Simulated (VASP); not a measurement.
# Si5P3 in VASP: further runs

Runs on Si5P3. Level: PBE. Tasks: single point.

All numbers are computed with VASP 6.6.1; they aren't measurements. Logs are shortened: lines on timing, memory, paths and dates and some standing lists are left out, and cuts for length are marked.

**1. The cell of the first run**

The cell holds a disordered packing, 16 atoms: a = 6.216 Å, b = 6.143 Å, c = 6.064 Å, α = 89.46°, β = 90.21°, γ = 89.37°.

**2. Single point, PBE**

The input, INCAR:

```
ALGO = Normal ; EDIFF = 1E-7
ENCUT = 520 ; GGA = PE
ISIF = 2 ; ISMEAR = -1
ISYM = 0 ; LASPH = T
LCHARG = F ; LREAL = Auto
LWAVE = F ; NBANDS = 49
NELM = 100 ; PREC = Accurate
SIGMA = 0.1723
```

The input, KPOINTS:

```
Automatic mesh
0
Gamma
  1 1 1
  0.25 0.25 0.25
```

The input, POSCAR:

```
Si5P3
1.0
    6.2157380000      0.0340420000     -0.0111490000
    0.0340420000      6.1431130000      0.0288260000
   -0.0111490000      0.0288260000      6.0640340000
Si P
10 6
Direct
   -0.1698153197      1.0727068007      0.4440352549
    0.0399832519      0.5892662998      0.5399785989
    0.0903318788      0.9881353503      0.7523002214
    0.3041293291      0.5158927411      0.8068211052
    0.6768817100      0.7576931523      0.5454082697
    0.2809907488      0.2266463486      0.4509256475
    0.8891931812      0.3730728922      0.2356258912
    0.5072215118      0.4628642113      0.1734549128
    0.2546410538      1.2123810142      0.0268139819
    0.6292627836      0.3655601084      0.5638167621
    1.1090697584      0.8822054025      0.2232557677
    0.8601147517      0.3016042664      0.8112080794
    0.9769985567      0.6809849590      0.9660189050
    0.4539664112      0.9227793171      0.2906562257
    0.5345555246      0.7757055577      0.8732312964
    0.6152595764      0.0823531522      0.0399852008
```

Potentials or basis: VASP PAW PBE potentials, release 64 (Si, P).

Run with:

```
cat potpaw_PBE.64/Si/POTCAR potpaw_PBE.64/P/POTCAR > POTCAR
mpirun -np 1 vasp_std > vasp.out
```

OUTCAR:

```text
EDIFF = 1E-7
   ENCUT = 520
   GGA = PE
   ISIF = 2
   ISMEAR = -1
   ISYM = 0
   LASPH = T
   LREAL = Auto
   NELM = 100
   PREC = Accurate

 ion  position               nearest neighbor table
   1  0.830  0.073  0.444-   5 2.25   7 2.26  10 2.30  11 2.48   3 2.51  12 2.65  14 2.69  16 2.79
                             6 2.97
   2  0.040  0.589  0.540-   4 2.34   7 2.47   5 2.47  11 2.66  12 2.66  13 2.68   6 2.73   3 2.80
                            10 2.92
   3  0.090  0.988  0.752-  13 2.39   9 2.40  12 2.42   1 2.51   6 2.63   2 2.80  11 2.92
   4  0.304  0.516  0.807-  15 2.20   9 2.31   2 2.34  13 2.47   8 2.57  10 2.67   6 2.81
   5  0.677  0.758  0.545-  15 2.18   1 2.25  14 2.29  10 2.43   2 2.47   8 3.10
   6  0.281  0.227  0.451-  14 2.36  10 2.43   9 2.58   3 2.63   8 2.63   2 2.73  11 2.76   4 2.81
                             7 2.89   1 2.97
   7  0.889  0.373  0.236-   1 2.26   8 2.46   2 2.47  13 2.55  10 2.57  12 2.62  16 2.75   9 2.78
                             6 2.89
   8  0.507  0.463  0.173-   9 2.39   7 2.46  10 2.55  16 2.56   4 2.57   6 2.63  15 2.64  14 2.94
                             5 3.10
   9  0.255  0.212  0.027-   4 2.31  16 2.37   8 2.39   3 2.40  11 2.52   6 2.58  14 2.67   7 2.78
                            12 2.82
  10  0.629  0.366  0.564-  12 2.10   1 2.30   5 2.43   6 2.43   8 2.55   7 2.57   4 2.67   2 2.92
[... 4 lines left out ...]
  13  0.977  0.681  0.966-  11 2.16   3 2.39   4 2.47   7 2.55  12 2.63   2 2.68  15 2.86
  14  0.454  0.923  0.291-  16 2.07  11 2.20   5 2.29   6 2.36   9 2.67   1 2.69  15 2.74   8 2.94

  15  0.535  0.776  0.873-   5 2.18   4 2.20  16 2.21   8 2.64  14 2.74  13 2.86
  16  0.615  0.082  0.040-  14 2.07  15 2.21   9 2.37  12 2.47   8 2.56   7 2.75   1 2.79

IMPORTANT INFORMATION: All symmetrisations will be switched off!
NOSYMM: (Re-)initialisation of all symmetry stuff for point group C_1.

----------------------------------------------------------------------------------------

                                     Primitive cell

  volume of cell :     231.5360

  direct lattice vectors                    reciprocal lattice vectors
     6.215738000  0.034042000 -0.011149000     0.160887371 -0.000892964  0.000300043
     0.034042000  6.143113000  0.028826000    -0.000892964  0.162792505 -0.000775492
    -0.011149000  0.028826000  6.064034000     0.000300043 -0.000775492  0.164910965

  length of vectors
     6.215841218  6.143274951  6.064112762     0.160890128  0.162796801  0.164913061

  position of ions in fractional coordinates (direct lattice)
     0.830184680  0.072706801  0.444035255
     0.039983252  0.589266300  0.539978599
     0.090331879  0.988135350  0.752300221
     0.304129329  0.515892741  0.806821105
     0.676881710  0.757693152  0.545408270
     0.280990749  0.226646349  0.450925648
[... 8 lines left out ...]
     0.534555525  0.775705558  0.873231296
[... 78 lines left out ...]
   PSTRESS=    0.0 pullay stress
   NELECT =      70.0000    total number of electrons
   NUPDOWN=      -1.0000    fix difference up-down
   EMIN   =  10.00;   EMAX   =-10.00  energy-range for DOS
   EFERMI =   0.00;   METHOD = LEGACY
   ISMEAR =    -1;   SIGMA  =   0.17  broadening in eV -4-tet -1-fermi 0-gaus
   EFERMI_NEDOS =   21; number of points for ismear=-14 and -15
   IALGO  =     38    algorithm
   IMIX   =      4    mixing-type and parameters
     AMIX     =   0.40;   BMIX     =  1.00
     AMIX_MAG =   1.60;   BMIX_MAG =  1.00
  volume/ion in A,a.u.               =      14.47        97.66
  Fermi-wavevector in a.u.,A,eV,Ry     =   1.098756  2.076348 16.425841  1.207265
  Thomas-Fermi vector in A             =   2.235139
   LORBIT       =      0    0 simple, 1 ext, 2 COOP (PROOUT), +10 PAW based schemes
   GGA     = PE    functional components
   LHFCALC =     F    Hartree Fock is set to
   AEXX    =    0.0000 exact exchange contribution
   IVDW    =     0    specifies the selected vdW correction
   LEPSILON=     F    determine dielectric tensor
   LRPA    =     F    only Hartree local field effects (RPA)
 non-spin polarized calculation
  energy-cutoff  :      520.00
  volume of cell :      231.54
 maximum number of plane-waves:      6236
 NGX is ok and might be reduce to    48
   NGX = 23   NGY = 23   NGZ = 23

 number of electron      69.9999997 magnetization

 Free energy of the ion-electron system (eV)
  ---------------------------------------------------
  ext. energy  EPLUGINS =         0.00000000
  ---------------------------------------------------
  free energy    TOTEN  =       -80.07316274 eV

  energy without entropy =      -79.66394217  energy(sigma->0) =      -79.86855246

 E-fermi :   9.5793     XC(G=0): -11.1071

 val. band max:        9.2971607637   @ k =   0.2500   0.2500   0.2500
 cond. band min:       9.8267375704   @ k =   0.2500   0.2500   0.2500
 fundamental gap:      0.5295768067
 Fermi energy:         9.5793484621

 k-point     1 :       0.2500    0.2500    0.2500
  band No.  band energies     occupation
      1      -5.8866      2.00000
      2      -4.4936      2.00000
      3      -3.5490      2.00000
      4      -3.0357      2.00000
      5      -2.3704      2.00000
      6      -1.2948      2.00000
[... 39 lines left out ...]
     46      13.1018      0.00000
     47      13.4342      0.00000
 [bands above 47 left out]

------------------------ aborting loop because EDIFF is reached ----------------------------------------

  FORCE on cell =-STRESS in cart. coord.  units (eV):
  Direction    XX          YY          ZZ          XY          YZ          ZX
  --------------------------------------------------------------------------------------
  -------------------------------------------------------------------------------------
  Total       14.8241921     21.4322519     30.1860982     16.0063375     10.6631127     15.1965195
  in kB      102.5801018    148.3064017    208.8810648    110.7602846     73.7863611    105.1565243
  external PRESSURE =     153.2558561 kB  Pullay stress =       0.0000000 kB

 VOLUME and BASIS-vectors are now :
 -----------------------------------------------------------------------------
  energy-cutoff  :      520.00
  volume of cell :      231.54
      direct lattice vectors                 reciprocal lattice vectors
     6.215738000  0.034042000 -0.011149000     0.160887371 -0.000892964  0.000300043
     0.034042000  6.143113000  0.028826000    -0.000892964  0.162792505 -0.000775492
    -0.011149000  0.028826000  6.064034000     0.000300043 -0.000775492  0.164910965

 POSITION                                       TOTAL-FORCE (eV/Angst)
 -----------------------------------------------------------------------------------
      5.15774      0.48771      2.68549         1.524727     -0.590060      0.394325
      0.26257      3.63686      3.29099         0.056315     -0.040727     -1.191270
      0.58673      6.09499      4.58945        -0.084873      0.144743     -0.465509
      1.89895      3.20280      4.90407        -0.585320      0.263648     -0.449397
      4.22703      4.69336      3.32167        -0.133715     -1.219924     -0.036090
      1.74925      1.41488      2.73783         0.511621      0.672554      0.431173
[... 8 lines left out ...]
      3.33933      4.80862      5.31171         0.115990      0.333598     -0.260939
      3.82665      0.52800      0.23799         0.280585      0.981586     -0.978394
 -----------------------------------------------------------------------------------
    total drift:                               -0.010184      0.001490      0.004261

  FREE ENERGIE OF THE ION-ELECTRON SYSTEM (eV)
  ---------------------------------------------------
  free  energy   TOTEN  =       -80.0731627401 eV

  energy  without entropy=      -79.6639421731  energy(sigma->0) =      -79.86855246
```

Run time: 28 s. Hardware: 1 thread of Intel Xeon Platinum 8259CL at 2.50GHz (Skylake/Cascade Lake), shared host; peak memory 0.29 GiB.

Results:

```yaml
Free_energy: -80.0732 eV
Pressure: 15.3 GPa
Largest_force: 3.041 eV/Å
```

Forces in eV/Å, atoms in the order of the input:
```
Si   1.525 -0.590  0.394
Si   0.056 -0.041 -1.191
Si  -0.085  0.145 -0.466
Si  -0.585  0.264 -0.449
Si  -0.134 -1.220 -0.036
Si   0.512  0.673  0.431
Si   0.293  1.494 -1.288
Si   0.878  0.785  1.045
Si  -1.185 -0.776  0.205
Si  -2.722  0.950 -0.967
P   -0.821 -0.731  0.688
P    1.996 -0.309  0.907
P    0.649 -0.436  0.002
P   -0.772 -1.522  1.964
P    0.116  0.334 -0.261
P    0.281  0.982 -0.978
```

Levels at points of the mesh, in eV from the Fermi level:
```csv
k point,band 31,band 32,band 33,band 34,band 35,band 36,band 37,band 38,band 39,band 40
"(0.25, 0.25, 0.25)",-1.44,-1.13,-0.75,-0.64,-0.28,0.25,0.82,1.24,1.67,1.84
```

Caveat: the k points lie up to 1.04 Å⁻¹ apart; the atoms stand as in a frame of molecular dynamics.

**3. Single point, PBE**

The input, INCAR:

```
SYSTEM = Si5P3
ALGO = Normal ; EDIFF = 1E-6
ENCUT = 520 ; GGA = PE
ISIF = 2 ; ISMEAR = -1
ISYM = 0 ; LASPH = .TRUE.
LCHARG = .TRUE. ; LELF = .TRUE.
LREAL = Auto ; LVHAR = .TRUE.
LWAVE = .FALSE. ; NBANDS = 49
NELM = 80 ; PREC = Accurate
SIGMA = 0.1241
```

KPOINTS is that of step 2.

The input, POSCAR:

```
Si5P3
1.0
    6.2157380000      0.0340420000     -0.0111490000
    0.0340420000      6.1431130000      0.0288260000
   -0.0111490000      0.0288260000      6.0640340000
Si P
10 6
Direct
    0.7228532677      0.1219277049      0.3675834276
    0.0792665580      0.6594528373      0.4469683639
    0.0556311061      0.9262731279      0.7333904266
    0.2392763661      0.4710750155      0.7453168112
    0.7386635225      0.7928983071      0.5779684403
    0.2756034082      0.1383781678      0.4935192997
    0.9956129320      0.3741075047      0.1823932824
    0.5539039608      0.5156542881      0.1687865247
    0.2927128346      0.2279746913      0.0138132235
    0.6184671945      0.3547540064      0.6462981823
    0.0258288673      0.9667487475      0.2617753243
    0.9308382521      0.2558028275      0.8326069978
    0.9132953258      0.7082216250      1.0359442465
    0.4216110924      0.8272563808      0.3651942007
    0.4905078628      0.7363333029      0.8263181124
    0.5886101097      0.0853400917      0.0202146625
```

Potentials or basis: VASP PAW PBE potentials, release 64 (Si, P).

Run with:

```
cat potpaw_PBE.64/Si/POTCAR potpaw_PBE.64/P/POTCAR > POTCAR
mpirun -np 1 vasp_std > vasp.out
```

OUTCAR:

```text
SYSTEM = Si5P3
   EDIFF = 1E-6
   ENCUT = 520
   GGA = PE
   ISIF = 2
   ISMEAR = -1
   ISYM = 0
   LASPH = .TRUE.
   LREAL = Auto
   NELM = 80
   PREC = Accurate

 ion  position               nearest neighbor table
   1  0.723  0.122  0.368-  11 2.20  16 2.28  10 2.31   5 2.38   7 2.56  14 2.62   8 2.88   6 2.89

   2  0.079  0.659  0.447-  11 2.21   4 2.35   5 2.40   3 2.40  14 2.43   7 2.45  13 2.71
   3  0.056  0.926  0.733-  12 2.25   5 2.34   6 2.39   2 2.40  13 2.44  11 2.87   9 2.93  15 2.98
                             4 3.01
   4  0.239  0.471  0.745-   9 2.22  15 2.32   2 2.35  12 2.40  10 2.53   6 2.57   3 3.01   7 3.11
[... 9 lines left out ...]
   9  0.293  0.228  0.014-  16 2.03   4 2.22   7 2.29  12 2.50   8 2.59  11 2.76   3 2.93   6 2.96
                            10 3.12
  10  0.618  0.355  0.646-   1 2.31  12 2.32   4 2.53   6 2.69  15 2.71  16 2.80   5 2.83   8 3.07
                             9 3.12
  11  0.026  0.967  0.262-   1 2.20   2 2.21  13 2.22   6 2.35   7 2.55  14 2.67   9 2.76   5 2.83
                             3 2.87
  12  0.931  0.256  0.833-   3 2.25   7 2.28  10 2.32   4 2.40   9 2.50  16 2.64
  13  0.913  0.708  0.036-  11 2.22   7 2.28   3 2.44   8 2.66   2 2.71  15 2.92   5 3.02
[... 165 lines left out ...]
      2      -4.2180      2.00000
      3      -3.7270      2.00000
      4      -3.0543      2.00000
      5      -2.0760      2.00000
      6      -1.7701      2.00000
[... 39 lines left out ...]
     46      12.9647      0.00000
     47      13.2374      0.00000
 [bands above 47 left out]

------------------------ aborting loop because EDIFF is reached ----------------------------------------

  FORCE on cell =-STRESS in cart. coord.  units (eV):
  Direction    XX          YY          ZZ          XY          YZ          ZX
  --------------------------------------------------------------------------------------
  -------------------------------------------------------------------------------------
  Total       23.3013627     20.1569780     24.1110607      5.0125635     11.6014265      8.6353596
  in kB      161.2402312    139.4817907    166.8431610     34.6858210     80.2792829     59.7547621
  external PRESSURE =     155.8550610 kB  Pullay stress =       0.0000000 kB

 VOLUME and BASIS-vectors are now :
 -----------------------------------------------------------------------------
  energy-cutoff  :      520.00
  volume of cell :      231.54
      direct lattice vectors                 reciprocal lattice vectors
     6.215738000  0.034042000 -0.011149000     0.160887371 -0.000892964  0.000300043
     0.034042000  6.143113000  0.028826000    -0.000892964  0.162792505 -0.000775492
    -0.011149000  0.028826000  6.064034000     0.000300043 -0.000775492  0.164910965

 POSITION                                       TOTAL-FORCE (eV/Angst)
 -----------------------------------------------------------------------------------
      4.49312      0.78422      2.22449        -0.831554      0.901537     -0.004360
      0.51017      4.06668      2.72856        -0.272263     -1.606884      0.040410
      0.36914      5.71324      4.47339         0.354821     -0.262349      1.703966
      1.49501      2.92350      4.53054         0.136985      0.954733     -1.047160
      4.61189      4.91267      3.51944        -0.493617     -1.010253     -0.265032
      1.71229      0.87368      2.99363         1.007080      1.403442      0.321935
[... 8 lines left out ...]
      3.06472      4.56390      5.02658        -0.053176     -0.227078      1.092113
      3.66133      0.54487      0.11848         2.383686     -1.979968     -0.036820
 -----------------------------------------------------------------------------------
    total drift:                                0.007281      0.002726     -0.003594

  FREE ENERGIE OF THE ION-ELECTRON SYSTEM (eV)
  ---------------------------------------------------
  free  energy   TOTEN  =       -78.9976012253 eV

  energy  without entropy=      -78.8260483712  energy(sigma->0) =      -78.91182480
```

OSZICAR:

```text
N       E                     dE             d eps       ncg     rms          rms(c)
DAV:   1     0.208017133269E+03    0.20802E+03   -0.28982E+04    98   0.124E+03
DAV:   2    -0.597949969909E+02   -0.26781E+03   -0.25730E+03   115   0.194E+02
DAV:   3    -0.797475774701E+02   -0.19953E+02   -0.19371E+02   124   0.446E+01
DAV:   4    -0.803293839940E+02   -0.58181E+00   -0.57592E+00   124   0.834E+00
DAV:   5    -0.803391407577E+02   -0.97568E-02   -0.97410E-02   124   0.113E+00    0.182E+01
DAV:   6    -0.791808489977E+02    0.11583E+01   -0.19406E+00   124   0.495E+00    0.106E+01
DAV:   7    -0.790097911741E+02    0.17106E+00   -0.12082E+00   124   0.349E+00    0.229E+00
DAV:   8    -0.789994640959E+02    0.10327E-01   -0.16485E-01   116   0.147E+00    0.989E-01
DAV:   9    -0.789979639708E+02    0.15001E-02   -0.12251E-02   124   0.386E-01    0.544E-01
DAV:  10    -0.789976206587E+02    0.34331E-03   -0.24456E-03   124   0.178E-01    0.166E-01
DAV:  11    -0.789975978612E+02    0.22797E-04   -0.58141E-04   124   0.894E-02    0.457E-02
DAV:  12    -0.789975995205E+02   -0.16593E-05   -0.84351E-05   116   0.339E-02    0.351E-02
DAV:  13    -0.789976004302E+02   -0.90964E-06   -0.12726E-05   124   0.127E-02    0.116E-02
DAV:  14    -0.789976012253E+02   -0.79509E-06   -0.19812E-06    84   0.557E-03
   1 F= -.78997601E+02 E0= -.78911825E+02  d E =-.171553E+00
```

Run time: 27 s. Hardware: 1 thread of Intel Xeon Platinum 8259CL at 2.50GHz (Skylake/Cascade Lake), shared host; peak memory 0.29 GiB.

What came out:

| Item | Value |
| --- | --- |
| Free energy | -78.9976 eV |
| Pressure | 15.6 GPa |
| Largest force | 3.099 eV/Å |

Forces on the atoms (eV/Å):
```
Si  -0.832  0.902 -0.004
Si  -0.272 -1.607  0.040
Si   0.355 -0.262  1.704
Si   0.137  0.955 -1.047
Si  -0.494 -1.010 -0.265
Si   1.007  1.403  0.322
Si  -0.741  1.257  1.130
Si  -0.313  0.916 -0.476
Si  -1.574  0.373  0.916
Si  -0.507  0.632  0.181
P    0.470 -0.917 -1.635
P   -0.818 -0.010 -0.716
P    0.221  0.494 -0.797
P    1.030 -0.918 -0.409
P   -0.053 -0.227  1.092
P    2.384 -1.980 -0.037
```

Levels at points of the mesh, in eV from the Fermi level:
| k point | band 31 | band 32 | band 33 | band 34 | band 35 | band 36 | band 37 | band 38 | band 39 | band 40 |
| --- | --- | --- | --- | --- | --- | --- | --- | --- | --- | --- |
| (0.25, 0.25, 0.25) | -1.45 | -1.11 | -1.00 | -0.59 | -0.29 | 0.28 | 0.76 | 1.04 | 1.35 | 1.83 |

Caveat: the k points lie up to 1.04 Å⁻¹ apart; the atoms stand as in a frame of molecular dynamics.
